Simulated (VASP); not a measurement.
Calculation: HSE06 screened hybrid, VASP's PBE PAW potentials (set 64) (plane waves; VASP).

A VASP calculation is set up with these files.

File KPOINTS:
```
Automatic mesh
0
Gamma
1 1 1
0 0 0
```

**INCAR**
```
SYSTEM=Rb atom
PREC=Normal; ENCUT=520; LREAL=.FALSE.
LASPH=.TRUE.; ISYM=0
EDIFF=1E-6; NELM=200; ALGO=All
LMAXMIX=4
ISMEAR=0; SIGMA=0.01
GGA=PE; LHFCALC=.TRUE.; AEXX=0.25
HFSCREEN=0.2; PRECFOCK=Fast
ISPIN=2; MAGMOM=1; NUPDOWN=1
LWAVE=.FALSE.; LCHARG=.FALSE.; LORBIT=10
```

**POSCAR**
```
Rb atom
1
   12.0000000000     0.0000000000     0.0000000000
    0.0000000000    12.5000000000     0.0000000000
    0.0000000000     0.0000000000    13.0000000000
Rb
1
Direct
  0.0000000000   0.0000000000   0.0000000000
```

POTCAR, in this order: Rb_sv (PBE.64 set). Program: vasp_gam. Read from the step before: WAVECAR.

The resulting files:

### OSZICAR
```
       N       E                     dE             d eps       ncg     rms           ort
SDA:   1    -0.263186334950E+00   -0.26319E+00    0.00000E+00     9   0.237E-01   0.000E+00
CGA:   2    -0.270343276073E+00   -0.71569E-02   -0.71437E-02     9   0.130E-01   0.155E-03
CGA:   3    -0.273824273627E+00   -0.34810E-02   -0.34761E-02     9   0.273E-02   0.694E-04
CGA:   4    -0.274290027682E+00   -0.46575E-03   -0.46613E-03     9   0.146E-02   0.729E-05
CGA:   5    -0.274832681684E+00   -0.54265E-03   -0.54083E-03     9   0.142E-02   0.116E-04
CGA:   6    -0.275206311350E+00   -0.37363E-03   -0.37324E-03     9   0.577E-03   0.929E-05
CGA:   7    -0.275322006777E+00   -0.11570E-03   -0.11583E-03     9   0.181E-03   0.384E-05
CGA:   8    -0.275371777917E+00   -0.49771E-04   -0.49673E-04     9   0.116E-03   0.198E-05
CGA:   9    -0.275408974152E+00   -0.37196E-04   -0.36999E-04     9   0.967E-04   0.222E-05
CGA:  10    -0.275437815981E+00   -0.28842E-04   -0.28720E-04     9   0.447E-04   0.197E-05
CGA:  11    -0.275450718230E+00   -0.12902E-04   -0.12900E-04     9   0.187E-04  -0.494E-07
CGA:  12    -0.275455346034E+00   -0.46278E-05   -0.46271E-05     9   0.887E-05  -0.491E-06
CGA:  13    -0.275457623731E+00   -0.22777E-05   -0.22831E-05     9   0.474E-05  -0.364E-06
CGA:  14    -0.275458730971E+00   -0.11072E-05   -0.11073E-05     9   0.211E-05  -0.941E-08
CGA:  15    -0.275459174470E+00   -0.44350E-06   -0.44371E-06     9   0.844E-06  -0.374E-08
   1 F= -.27545917E+00 E0= -.27545917E+00  d E =-.191610E-17  mag=     1.0000
```

### OUTCAR
```
------------------------ aborting loop because EDIFF is reached ----------------------------------------
  volume of cell :     1950.00
      direct lattice vectors                 reciprocal lattice vectors
    12.000000000  0.000000000  0.000000000     0.083333333  0.000000000  0.000000000
     0.000000000 12.500000000  0.000000000     0.000000000  0.080000000  0.000000000
     0.000000000  0.000000000 13.000000000     0.000000000  0.000000000  0.076923077
 POSITION                                       TOTAL-FORCE (eV/Angst)
 -----------------------------------------------------------------------------------
      0.00000      0.00000      0.00000        -0.000000     -0.000000      0.000000
 -----------------------------------------------------------------------------------
    total drift:                               -0.000000     -0.000000      0.000000
  FREE ENERGIE OF THE ION-ELECTRON SYSTEM (eV)
  ---------------------------------------------------
  free  energy   TOTEN  =        -0.2754591745 eV

  energy  without entropy=       -0.2754591745  energy(sigma->0) =       -0.27545917

  exchange ACFDT corr.  =         0.00000000  see jH, gK, PRB 81, 115126

 total charge

# of ion       s       p       d       tot
------------------------------------------
    1        1.972   5.375   0.000   7.347

 magnetization (x)

# of ion       s       p       d       tot
------------------------------------------
    1        0.039  -0.002   0.000   0.038
```
(Selected blocks of OUTCAR.)

### OUTCAR
```
 val. band max:       -2.4295691892   @ k =   0.0000   0.0000   0.0000

 cond. band min:      -1.2395328739   @ k =   0.0000   0.0000   0.0000


 Fermi energy:        -2.2900315626

 spin component 1

 k-point     1 :       0.0000    0.0000    0.0000
  band No.  band energies     occupation
      1     -34.3315      1.00000
      2     -17.2290      1.00000
      3     -17.2286      1.00000
      4     -17.2279      1.00000
      5      -2.4296      1.00000
      6      -0.6562      0.00000
      7      -0.6301      0.00000
      8      -0.5979      0.00000
      9      -0.2830      0.00000

 Fermi energy:       -17.0843661351

 spin component 2

 k-point     1 :       0.0000    0.0000    0.0000
  band No.  band energies     occupation
      1     -34.2590      1.00000
      2     -17.1508      1.00000
      3     -17.1503      1.00000
      4     -17.1495      1.00000
      5      -1.2395      0.00000
      6       0.4357      0.00000
      7       0.4669      0.00000
      8       0.5002      0.00000
      9       0.5377      0.00000
```

The atom is in its 5s¹ doublet ground state.

The cell is a free atom in a box.
